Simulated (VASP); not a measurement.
The system is Cd2TeO.

```
CELL_PARAMETERS angstrom
4.62677 0.00000 0.00000
-2.31339 4.00690 0.00000
0.00000 0.00000 11.42468
ATOMIC_POSITIONS crystal
Cd 0.33333 0.66667 0.96051
Cd 0.66667 0.33333 0.46051
Cd 0.33333 0.66667 0.53949
Cd 0.66667 0.33333 0.03949
Te 0.00000 0.00000 0.00000
Te 0.00000 0.00000 0.50000
O 0.33333 0.66667 0.25000
O 0.66667 0.33333 0.75000
```

The cell was built by a generator and needn't be a form met in nature.

```yaml
Program: VASP 6.6.1
Task: relaxation of cell and atoms
Functional: PBE
Potentials_or_basis: VASP PAW PBE potentials, release 64 (Cd, Te, O)
Cutoff: 520 eV
k_mesh: 4 × 4 × 2
Occupations: gaussian, width 0.15 eV
Spin: no spin polarisation
```

At the start: pressure 10.6 GPa; volume 26.48 Å³/atom.

Q: How do energy, volume and symmetry change on relaxing?

A: Over 18 steps the energy falls by 967.8 meV/atom and the volume is 21.90 Å³/atom (-17.3 %); space group P6_3/mmc (No. 194, to 0.05 Å).

Step by step:
```
step  energy change (eV)  largest force (eV/Å)  pressure (GPa)  volume (Å³)
   1              0.0000                1.6695           10.56       211.80
   2             -2.3793                0.2100           -6.25       266.34
   3             -2.6566                0.1641           -3.10       248.85
   4             -3.4299                0.0304           -3.64       232.68
   5             -5.1852                0.3295           -3.40       201.09
   6             -3.4906                2.4091           36.47       137.91
   7             -5.7147                0.4458           -2.46       191.80
   8             -7.1811                0.1460            3.61       164.86
   9             -6.8603                1.1203           13.47       151.38
  10             -7.2514                0.3443            5.45       161.38
  11             -7.4526                0.5345            7.00       161.00
  12             -7.4774                0.4848            6.42       161.15
  13             -7.7092                0.0366            1.92       169.90
  14             -7.7314                0.2917           -0.33       175.19
  15             -7.7331                0.2413            0.07       174.13
  16             -7.7330                0.2282            0.11       173.86
  17             -7.7390                0.1491            0.14       174.33
  18             -7.7428                0.0024            0.10       175.16
```

Final structure:
```xyz
8
Lattice="5.4054 0.0000 0.0000 -2.7027 4.6812 0.0000 0.0000 0.0000 6.9224" Properties=species:S:1:pos:R:3 pbc="T T T"
Cd    0.0000    3.1208    6.5641
Cd    2.7027    1.5604    3.1029
Cd    0.0000    3.1208    3.8195
Cd    2.7027    1.5604    0.3583
Te   -2.7027    4.6812    0.0000
Te   -2.7027    4.6812    3.4612
O     0.0000    3.1208    1.7306
O     2.7027    1.5604    5.1918
```

Caveat: the k mesh is coarse (spacing up to 0.39 Å⁻¹), so the values aren't converged; the volume moved by over 15 % at a fixed basis, so the end points are rough; the relaxation stopped at a loose force limit of 0.08 eV/Å, so its end isn't a converged minimum.

Run time: the PBE cell relaxation behind this (8 atoms in its input) took 5 min of wall time on one MPI rank of Intel Xeon 6975P-C (Granite Rapids). The command was `mpirun -np 1 vasp_std > vasp.out`. The host was shared, so the time is rough.
